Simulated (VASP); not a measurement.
VASP runs on Cd (hcp) share one base input (PBE GGA, plane waves, VASP's PBE PAW potentials (set 64)) and change the settings named in each case.

**POSCAR**
```
Cd
1.0
  1.5120550000  -2.5748210000   0.0000000000
  1.5120550000   2.5748210000   0.0000000000
  0.0000000000   0.0000000000   5.7200160000
Cd
2
Cart
  1.5120550000   0.8582753832   1.4300040000
  1.5416096270  -0.8582753832   4.2900120000
```

### INCAR
```
SYSTEM = Cd
PREC = Accurate; ENCUT = 400; LREAL = .FALSE.
LASPH = .TRUE.
EDIFF = 1E-6; NELM = 100; ALGO = Normal
LMAXMIX = 4
ISMEAR = 1; SIGMA = 0.1
GGA = PE
ISIF = 2
LWAVE = .FALSE.; LCHARG = .FALSE.
```

KPOINTS:
```
K-points
0
G
 13 13 6
0 0 0
```

POTCAR, in this order: Cd (PBE.64 set). Program: vasp_std.

| change | E(σ→0) (eV/atom) | pressure (GPa) | −TS (eV) |
|---|---|---|---|
| base run | -0.7448 | 0.62 | -0.0008 |
| GGA = PS | -1.1928 | -3.52 | -0.0008 |
| GGA = 91 | -0.7681 | 0.62 | -0.0008 |
| AGGAC = 0.0, GGA = BO, LUSE_VDW = .TRUE., PARAM1 = 0.1833333333, PARAM2 = 0.22 | 2.5173 | 0.24 | -0.0010 |
| GGA = RP | -0.3329 | ___ | -0.0007 |

What belongs in the gap?

- GGA = RP, pressure (GPa): 3.12

Energies of different potentials or functionals have different zeros.

Left out are runs that ran out of time, are held back, or changed the cell or the kind of run, fixed moments of cells without a moment, rows past the twelfth, gaps on odd meshes, pressures of charged cells and columns that move by less than the noise.

The compound is Cd in the hcp structure. The cell was not relaxed at this level, it is distorted from the ideal structure.
